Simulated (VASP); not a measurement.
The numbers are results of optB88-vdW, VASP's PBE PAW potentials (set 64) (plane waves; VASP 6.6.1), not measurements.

The input files of a VASP run:

### POSCAR
```
HfS2 monolayer
1.0
  3.6386794929   0.0000000000   0.0000000000
 -1.8193397464   3.1511886600   0.0000000000
  0.0000000000   0.0000000000  18.9725700563
S Hf
2 1
direct
  0.6666670000   0.3333330000   0.4227210000
  0.3333330000   0.6666670000   0.5772790000
  0.0000000000   0.0000000000   0.5000000000
```

### KPOINTS
```
Automatic mesh
0
Gamma
12 12 1
0 0 0
```

INCAR:
```
AGGAC=0.0
ALGO=Normal
EDIFF=1E-5
EDIFFG=-0.03
ENCUT=400
GGA=BO
IBRION=2
ISIF=4
ISMEAR=0
LASPH=.TRUE.
LCHARG=.FALSE.
LMAXMIX=6
LREAL=.FALSE.
LUSE_VDW=.TRUE.
LWAVE=.TRUE.
NELM=100
NELMIN=4
NSW=50
PARAM1=0.1833333333
PARAM2=0.22
PREC=Normal
SIGMA=0.05
SYSTEM=HfS2 monolayer
```

POTCAR, in this order: S Hf_pv (PBE.64 set). Program: vasp_std.

Unless said otherwise, spin-orbit coupling is left out, though it shifts the bands of the heavy elements here.

Q: What does the run give for the energy per atom (σ→0), band gap (on the k-mesh)?

A: 
```
Property                          Result
------------------------  --------------
energy per atom (σ→0)     -5725 meV/atom
band gap (on the k-mesh)         1.32 eV
```

### OSZICAR
```
...
   2 F= -.17173692E+02 E0= -.17173692E+02  d E =-.303512E-02
       N       E                     dE             d eps       ncg     rms          rms(c)
DAV:   1    -0.171739515755E+02   -0.25885E-03   -0.41693E-02   682   0.133E+00    0.162E-01
DAV:   2    -0.171740420332E+02   -0.90458E-04   -0.21543E-03   633   0.281E-01    0.131E-01
DAV:   3    -0.171739672017E+02    0.74831E-04   -0.89919E-05   773   0.715E-02    0.101E-01
DAV:   4    -0.171738616073E+02    0.10559E-03   -0.85209E-05   780   0.542E-02    0.163E-02
DAV:   5    -0.171738612502E+02    0.35709E-06   -0.17426E-05   551   0.372E-02
   3 F= -.17173861E+02 E0= -.17173861E+02  d E =-.320400E-02
```

The cell is a sheet with vacuum, built from HfS2 (1T layered).
